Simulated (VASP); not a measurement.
```
CELL_PARAMETERS angstrom
      0.00000     2.58000     2.58000
      2.58000     0.00000     2.58000
      2.58000     2.58000     0.00000
ATOMIC_POSITIONS crystal
  Ce 0.00000 0.00000 0.00000
```
Starting moments (μB, in the order of the record's atoms Ce): 1.0.

All values below come from r2SCAN meta-GGA, VASP's PBE PAW potentials (set 64) (plane waves; VASP 6.6.1). Run with 400 eV cut-off, 11×11×11 Γ-centred mesh, first-order Methfessel-Paxton smearing of 0.10 eV, potentials Ce.

Energy and stress use the plane-wave basis of the starting cell.

Q: The ions, cell shape and volume are relaxed. Predict the relaxed structure.

A: 
```
CELL_PARAMETERS angstrom
      0.00000     2.32676     2.32676
      2.32676     0.00000     2.32676
      2.32676     2.32676     0.00000
ATOMIC_POSITIONS crystal
  Ce 0.00000 0.00000 0.00000
```
Space group Fm-3m (225), at a tolerance of 0.03 Å. The cell ends with 0.00 μB, on the sites 0.00 μB. The starting moment is lost, so this is a non-magnetic state like that of collapsed α-Ce. It doesn't describe γ-Ce, which has a local 4f moment and a larger volume. No magnetic solution was held for comparison, and one may lie lower in energy.

Q: How do energy and volume change from the first to the last step?

A: The energy (σ→0) changes by -289.1 meV/atom and the volume by -26.7 %, in 4 ionic steps.

```
step  E(σ→0) (eV)  max force (eV/Å)  pressure (GPa)  volume (Å³)
----  -----------  ----------------  --------------  -----------
1        -30.5727             0.000           -7.59        34.35
2        -30.8469             0.000           -2.68        26.88
3        -30.8615             0.000           -0.41        25.43
4        -30.8618             0.000           -0.03        25.19
```

The structure was generated: Ce was put into the fcc type (Fm-3m), which both α-Ce and γ-Ce have. This run relaxes it. Symmetry was kept, so distortions that lower it aren't found.
